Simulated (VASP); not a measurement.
A cell of ZrB$_{2}$ (AlB2 type) near equilibrium:

```yaml
crystal:
  lattice:
    - [1.58463, -2.74466, 0.00000]
    - [1.58463, 2.74466, 0.00000]
    - [0.00000, 0.00000, 3.54693]
  atoms:
    - { symbol: Zr, position: [0.00000, 0.00000, 0.00000] }
    - { symbol: B, position: [0.33333, 0.66667, 0.50000] }
    - { symbol: B, position: [0.66667, 0.33333, 0.50000] }
```

All values below come from PBE GGA, VASP's PBE PAW potentials (set 64) (plane waves; VASP 6.6.1).

| run | ΔE (meV/atom) | σxx | σyy | σzz | largest shear component, with its sign (GPa) | largest force (eV/Å) |
|---|---|---|---|---|---|---|
| as it is | 0.0 | 0.18 | 0.18 | 0.09 | 0.00 | 0.000 |
| after one change | 9.7 | 11.12 | 3.10 | 9.05 | 0.00 | 0.023 |
Stress is in GPa, positive when the cell is compressed.

### Question
Which change was made?
A) biaxial strain of -3.0 % in the xy plane
B) atom 1 (Zr) moved by -0.025 Å along x
C) atom 3 (B) moved by -0.050 Å along y
D) biaxial strain of -1.5 % in the xz plane

### Answer
D, biaxial strain of -1.5 % in the xz plane

The compound is ZrB2 in the AlB2 type structure.
